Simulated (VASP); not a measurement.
# BaTiO3: structure and properties in VASP, part 4 of 5

Aim: relax BaTiO3 with AM05, compute its properties on that cell and hold them against experiment. The start is a cell from a database of measured crystal structures.

VASP 6.6.1, plane waves and PAW; the level of theory is named at each step.

So far, gap on the k-mesh (eV): step 2 (full relaxation (AM05)) 1.77; step 5 (density of states (AM05)) 1.76. The relaxed cell has a = 3.967, c = 4.107 Å (conventional setting).

The database entry behind the starting cell differs from later determinations by our own check (c/a about 0.6 % short), so it need not match the best structure at ambient conditions.

## Step 7: Dielectric tensor and Born charges (AM05)

Level of this step: AM05; plane waves and PAW (Ba_sv, Ti_sv, O) (VASP).

The response to a static field gives the electronic dielectric tensor and the Born charges. It needs tightly converged orbitals, hence the small EDIFF.

INCAR

```
SYSTEM = BaTiO3
PREC = Accurate
ENCUT = 520
EDIFF = 1E-08
NELM = 100
ISMEAR = 0
SIGMA = 0.01
LREAL = .FALSE.
ALGO = Normal
GGA = AM
NBANDS = 26
LASPH = .TRUE.
LORBIT = 11
LWAVE = .FALSE.
LCHARG = .FALSE.
KPAR = 4
LEPSILON = .TRUE.
```

POSCAR

```
BaTiO3
1.0
    3.9673506692      0.0000000000      0.0000000000
    0.0000000000      3.9673506692      0.0000000000
    0.0000000000      0.0000000000      4.1069955824
Ba Ti O
1 1 3
Direct
    0.0000000000      0.0000000000      0.9958211917
    0.5000000000      0.5000000000      0.4776847135
    0.5000000000      0.5000000000      0.0338863595
    0.5000000000      0.0000000000      0.5178038677
    0.0000000000      0.5000000000      0.5178038677
```

KPOINTS

```
Automatic mesh
0
Gamma
13 13 12
0 0 0
```

The projector-augmented-wave data sets are Ba_sv, Ti_sv and O (PBE family, release 64).

On the command line:

```sh
$ mpirun -np 4 vasp_std
```

The log of the run:

```text
[... set-up lines as in an earlier step ...]
 entering main loop
       N       E                     dE             d eps       ncg     rms          rms(c)
DAV:   1     0.446154672695E+03    0.44615E+03   -0.21141E+04 10192   0.167E+03
DAV:   2    -0.387420382593E+01   -0.45003E+03   -0.43494E+03 12168   0.454E+02
DAV:   3    -0.485271689219E+02   -0.44653E+02   -0.44253E+02 14276   0.141E+02
DAV:   4    -0.506229317755E+02   -0.20958E+01   -0.20926E+01 15226   0.266E+01
[...]
DAV:  18    -0.407980924539E+02   -0.12764E-07   -0.60682E-08 13896   0.171E-03    0.428E-04
DAV:  19    -0.407980924342E+02    0.19670E-07   -0.55039E-09  6648   0.715E-04    0.153E-04
DAV:  20    -0.407980924338E+02    0.43656E-09   -0.19958E-09  6270   0.335E-04
   1 F= -.40798092E+02 E0= -.40798092E+02  d E =-.469663E-56
 Linear response reoptimize wavefunctions to high precision
DAV:   1    -0.407980924308E+02    0.29977E-08   -0.53440E-10  6450   0.198E-04
DAV:   2    -0.407980924308E+02    0.45475E-12   -0.14324E-10  6154   0.815E-05
 Linear response G [H, r] |phi>, progress :
  Direction:   1
       N       E                     dE             d eps       ncg     rms
RMM:   1    -0.133882737274E+03   -0.13388E+03   -0.17900E+03 15288   0.672E+02
RMM:   2    -0.142138025684E+03   -0.82553E+01   -0.10066E+02 19010   0.564E+01
RMM:   3    -0.145712771830E+03   -0.35747E+01   -0.29625E+01 25250   0.182E+01
RMM:   4    -0.146299364858E+03   -0.58659E+00   -0.72047E+00 26638   0.830E+00
[...]
RMM:  28    -0.146737592963E+03    0.31124E-05   -0.39524E-04 23540   0.193E-02
RMM:  29    -0.146737597014E+03   -0.40510E-05   -0.36910E-04 23453   0.187E-02
RMM:  30    -0.146737593138E+03    0.38761E-05    0.15715E-04 23386   0.183E-02
 Linear response G [H, r] |phi>, progress :
  Direction:   2
       N       E                     dE             d eps       ncg     rms
RMM:   1    -0.133956695490E+03   -0.13396E+03   -0.11660E+03 15232   0.696E+02
RMM:   2    -0.154609428624E+03   -0.20653E+02   -0.11626E+02 18725   0.592E+01
RMM:   3    -0.159640934130E+03   -0.50315E+01   -0.40378E+01 24561   0.196E+01
RMM:   4    -0.160423318268E+03   -0.78238E+00   -0.96770E+00 25727   0.874E+00
[...]
RMM:  25    -0.160852588703E+03    0.15246E-04   -0.17477E-03 22753   0.226E-02
RMM:  26    -0.160852613478E+03   -0.24775E-04   -0.15717E-03 22750   0.220E-02
RMM:  27    -0.160852615986E+03   -0.25079E-05   -0.24719E-03 22724   0.215E-02
 Linear response G [H, r] |phi>, progress :
  Direction:   3
       N       E                     dE             d eps       ncg     rms
 LRF_COMMUTATOR internal error: the vector H(1)-e(1) S(1) |phi(0)> is not orthog
 onal to |phi(0)> (-1.018903593267909E-004,-2.706168622523819E-016)
 LRF_COMMUTATOR internal error: the vector H(1)-e(1) S(1) |phi(0)> is not orthog
[...]
RMM:   3    -0.898581348589E+00   -0.82820E-02   -0.60766E-02 24502   0.702E-01
RMM:   4    -0.899848951746E+00   -0.12676E-02   -0.15697E-02 25390   0.342E-01
[...]
RMM:  24    -0.901369410942E+00   -0.48735E-07   -0.39083E-06 16515   0.143E-03
RMM:  25    -0.901369427408E+00   -0.16466E-07   -0.37092E-06 16342   0.140E-03
RMM:  26    -0.901369434253E+00   -0.68457E-08   -0.35166E-06 16212   0.138E-03
 change of polarisation eV/A/(eV/A) component  3 :    -0.247    -0.136     1.803
 dielectric tensor                  component  3 :    -0.692    -0.380     6.046
 Linear response to external field, progress :
  Direction:   1
       N       E                     dE             d eps       ncg     rms          rms(c)
RMM:   1    -0.897354951719E+00   -0.89735E+00   -0.32952E+00 54385   0.924E+00
RMM:   2    -0.978533701108E+00   -0.81179E-01   -0.14841E-01 57141   0.192E+00    0.132E+00
RMM:   3    -0.968046551467E+00    0.10487E-01   -0.80613E-02 59081   0.135E+00    0.738E-01
RMM:   4    -0.994706168450E+00   -0.26660E-01   -0.48778E-02 60373   0.116E+00    0.198E-01
[...]
RMM:  24    -0.101186238279E+01    0.17349E-06   -0.37878E-06 49543   0.132E-03    0.411E-05
RMM:  25    -0.101186214481E+01    0.23798E-06   -0.30637E-06 47603   0.130E-03    0.318E-05
RMM:  26    -0.101186103043E+01    0.11144E-05   -0.34607E-06 52308   0.129E-03    0.232E-06
 change of polarisation eV/A/(eV/A) component  1 :     1.917    -0.015     0.000
 dielectric tensor                  component  1 :     6.365    -0.043     0.000
 Linear response to external field, progress :
  Direction:   2
       N       E                     dE             d eps       ncg     rms          rms(c)
RMM:   1    -0.897370551518E+00   -0.89737E+00   -0.32954E+00 54387   0.924E+00
RMM:   2    -0.978536585785E+00   -0.81166E-01   -0.14844E-01 57144   0.192E+00    0.132E+00
RMM:   3    -0.968045178144E+00    0.10491E-01   -0.80622E-02 59086   0.135E+00    0.738E-01
RMM:   4    -0.994704914035E+00   -0.26660E-01   -0.48771E-02 60376   0.116E+00    0.198E-01
[...]
RMM:  17    -0.101182654928E+01   -0.11685E-05   -0.22335E-05 67343   0.266E-03    0.727E-04
RMM:  18    -0.101182804831E+01   -0.14990E-05   -0.11938E-05 62436   0.216E-03    0.766E-04
RMM:  19    -0.101183206514E+01   -0.40168E-05   -0.96303E-06 61571   0.186E-03    0.712E-04
 change of polarisation eV/A/(eV/A) component  2 :    -0.086     1.917     0.000
 dielectric tensor                  component  2 :    -0.241     6.365     0.001
 Linear response to external field, progress :
  Direction:   3
       N       E                     dE             d eps       ncg     rms          rms(c)
RMM:   1    -0.833449661032E+00   -0.83345E+00   -0.28433E+00 18867   0.904E+00
RMM:   2    -0.890299334946E+00   -0.56850E-01   -0.13087E-01 20339   0.187E+00    0.214E+00
RMM:   3    -0.833753373732E+00    0.56546E-01   -0.49105E-01 18165   0.383E+00    0.158E+00
RMM:   4    -0.813354008190E+00    0.20399E-01   -0.10704E-01 18866   0.189E+00    0.595E-01
[...]
RMM:  19    -0.847988333160E+00   -0.11275E-04   -0.60325E-05 24436   0.330E-03    0.151E-03
RMM:  20    -0.848001206327E+00   -0.12873E-04   -0.40638E-05 23415   0.274E-03    0.138E-03
RMM:  21    -0.848003160309E+00   -0.19540E-05   -0.30207E-05 23197   0.225E-03    0.155E-03
 change of polarisation eV/A/(eV/A) component  3 :    -0.247    -0.142     1.593
 dielectric tensor                  component  3 :    -0.692    -0.398     5.458
```

Elapsed: 51 min, on 4 MPI ranks of Intel Xeon Platinum 8259CL at 2.50GHz (Skylake/Cascade Lake), shared host.

The run was cut off at its time limit.

More ranks or a longer limit would be the way on.

## Step 8: Independent-particle dielectric function (AM05)

LOPTICS sums transitions from filled to empty bands. NBANDS is raised for it.

INCAR

```
SYSTEM = BaTiO3
PREC = Accurate
ENCUT = 520
EDIFF = 1E-06
NELM = 100
ISMEAR = 0
SIGMA = 0.05
LREAL = .FALSE.
ALGO = Normal
GGA = AM
NBANDS = 60
LASPH = .TRUE.
LORBIT = 11
LWAVE = .FALSE.
LCHARG = .FALSE.
KPAR = 4
LOPTICS = .TRUE.
NEDOS = 1500
CSHIFT = 0.1
```

POSCAR is that of step 7.

KPOINTS

```
Automatic mesh
0
Gamma
8 8 8
0 0 0
```

On the command line:

```sh
$ mpirun -np 4 vasp_std
```

The log of the run:

```text
[... set-up lines as in an earlier step ...]
 entering main loop
       N       E                     dE             d eps       ncg     rms          rms(c)
DAV:   1     0.356604993650E+03    0.35660E+03   -0.16882E+04  9000   0.724E+02
DAV:   2    -0.160615467933E+02   -0.37267E+03   -0.34255E+03  9600   0.231E+02
DAV:   3    -0.493563536589E+02   -0.33295E+02   -0.32141E+02 11812   0.674E+01
DAV:   4    -0.506629364047E+02   -0.13066E+01   -0.12983E+01 10868   0.115E+01
DAV:   5    -0.506862794370E+02   -0.23343E-01   -0.23338E-01 10656   0.139E+00    0.233E+01
DAV:   6    -0.414445688115E+02    0.92417E+01   -0.14012E+01 12112   0.309E+01    0.103E+01
DAV:   7    -0.409577232981E+02    0.48685E+00   -0.42534E+00 11064   0.102E+01    0.696E+00
DAV:   8    -0.409014379211E+02    0.56285E-01   -0.10684E+00 11068   0.618E+00    0.312E+00
DAV:   9    -0.408454636982E+02    0.55974E-01   -0.17832E-01 10872   0.201E+00    0.199E+00
DAV:  10    -0.407974512485E+02    0.48012E-01   -0.84441E-02 11300   0.171E+00    0.217E-01
DAV:  11    -0.407980323695E+02   -0.58112E-03   -0.45653E-03  9908   0.277E-01    0.189E-01
DAV:  12    -0.407979850524E+02    0.47317E-04   -0.21059E-04 10972   0.667E-02    0.769E-02
DAV:  13    -0.407980832683E+02   -0.98216E-04   -0.10050E-04  9816   0.398E-02    0.376E-02
DAV:  14    -0.407980682865E+02    0.14982E-04   -0.39615E-05 11092   0.350E-02    0.729E-03
DAV:  15    -0.407980690305E+02   -0.74402E-06   -0.21708E-06 10308   0.611E-03
   1 F= -.40798069E+02 E0= -.40798069E+02  d E =-.269578E-11
 optical routines
 imaginary and real dielectric function
 recalculating local potential from charge density
 direction            1
 direction            2
 direction            3
```

Run time: 80 s. Hardware: 4 MPI ranks; peak memory 2.2 GiB; 5.2 min of CPU time.

OUTCAR, selected parts (step 8):

```text
   k-points           NKPTS =     75   k-points in BZ     NKDIM =     75   number of bands    NBANDS=     60

   NELECT =      40.0000    total number of electrons

 E-fermi :   4.0476

 k-point     1 :       0.0000    0.0000    0.0000
  band No.  band energies     occupation
    ...
     16       2.2501      2.00000
     17       2.5419      2.00000
     18       3.1451      2.00000
     19       3.3466      2.00000
     20       3.3466      2.00000
     21       5.6070      0.00000
     22       6.1164      0.00000
     23       6.1164      0.00000
     24       7.9764      0.00000
     25       8.1283      0.00000
    ...

  Total       -0.0033302     -0.0033302      0.0317120      0.0000000      0.0000000      0.0000000
  in kB       -0.0825378     -0.0825378      0.7859750      0.0000000      0.0000000      0.0000000
  external PRESSURE =       0.2069664 kB  Pullay stress =       0.0000000 kB

 POSITION                                       TOTAL-FORCE (eV/Angst)
 -----------------------------------------------------------------------------------
      0.00000      0.00000      4.08983         0.000000      0.000000      0.001313
      1.98368      1.98368      1.96185         0.000000     -0.000000      0.005022
      1.98368      1.98368      0.13917         0.000000      0.000000     -0.002218
      1.98368      0.00000      2.12662         0.000000      0.000000     -0.002058
      0.00000      1.98368      2.12662        -0.000000      0.000000     -0.002058
 -----------------------------------------------------------------------------------
    total drift:                                0.000000      0.000000     -0.000431

  FREE ENERGIE OF THE ION-ELECTRON SYSTEM (eV)
  ---------------------------------------------------
  free  energy   TOTEN  =       -40.7980690305 eV

  energy  without entropy=      -40.7980690305  energy(sigma->0) =      -40.79806903

 plasma frequency squared (from intraband transitions) (eV^2)
  --------------------------------------------------------------------------------------
       0.000       0.000       0.000
       0.000       0.000       0.000
       0.000       0.000       0.000

[... 7 parts as in an earlier step ...]

[... 9 further parts left out ...]
```

These are independent-particle spectra without excitons or local fields, and fine structure depends on the mesh and on CSHIFT.

Numbers from this step:

```yaml
bands: 60
fermi_energy: 4.048 eV
pressure: 0.02070 GPa
gap_on_the_k_mesh: 1.766 eV
least_direct_gap_on_the_k_mesh: 2.260 eV
```

The imaginary dielectric function has structure finer than the step of the table below, so its rows give means over 1 eV, whole bins alone (the curve runs from 0 to 24.9 eV). Peaks (eV: height): xx 4.2: 9.50, 7.5: 5.20, 8.9: 5.29, 18.4: 4.64; zz 4.2: 9.21, 7.2: 6.97, 8.3: 5.80, 9.0: 6.15, 18.2: 4.98.

The imaginary dielectric function by photon energy; means over each step:

```
photon energy (eV)      xx      zz
                 1  0.0583  0.0329
                 2   0.514  0.0997
                 3    3.33   0.857
                 4    7.71    6.14
                 5    4.18    5.49
                 6    3.06    4.59
                 7    4.24    5.05
                 8    4.44    4.79
                 9    4.53    5.11
                10    4.17    3.87
                11    3.12    3.01
                12    1.74    1.77
                13   0.986    1.02
                14   0.821   0.782
                15    1.38    1.21
                16    2.05    1.59
                17    2.82    2.58
                18    3.78    4.23
                19    4.23    4.18
                20    2.05    2.10
                21    1.36    1.27
                22    1.03    1.08
                23   0.896   0.779
                24   0.513   0.549
```

Table of real dielectric function by photon energy:

```
photon energy (eV)      xx      zz
                 0    6.50    6.00
                 1    6.75    6.16
                 2    7.96    6.73
                 3    9.24    8.48
                 4    6.72    10.3
                 5    1.91    3.63
                 6    3.65    3.20
                 7    3.91    4.93
                 8    2.69    2.42
                 9   0.814   0.801
                10   0.637  0.0536
                11  -0.380  -0.275
                12  -0.384  -0.267
                13   0.495   0.376
                14    1.34    1.20
                15    1.92    1.67
                16    2.35    2.38
                17    1.81    2.16
                18    2.19    2.19
                19  -0.585  -0.767
                20   -1.27   -1.47
                21   -1.02   -1.07
                22  -0.532  -0.423
                23  -0.521  -0.548
                24  -0.224  -0.146
```

The mean of ε2 over directions passes 5 % of its top at 2.22 eV, against a least direct gap of 2.26 eV on this mesh; what lies under the gap is the tail of the broadening by CSHIFT. The indirect gap (1.77 eV in the band run) doesn't show, since phonons are left out.

[end of part 4 of 5]

[Lines on the potential files, build, host, timing and source positions are cut from VASP's logs without a mark.]

[Logs are printed without paths, hosts, clocks, repeated set-up lines and the standing remarks that a program may print on its own settings, such as how far it seeks lower states.]

[Hosts, paths, dates, database ids (printed as entryN), source tags and the programs' standing remarks are cut or masked in the printed files.]

[A measured line is paired with the nearest computed mode of its activity, which favours agreement.]

[In band tables of VASP the shares of atoms and orbitals are scaled to a sum of 1 inside the atoms' spheres.]
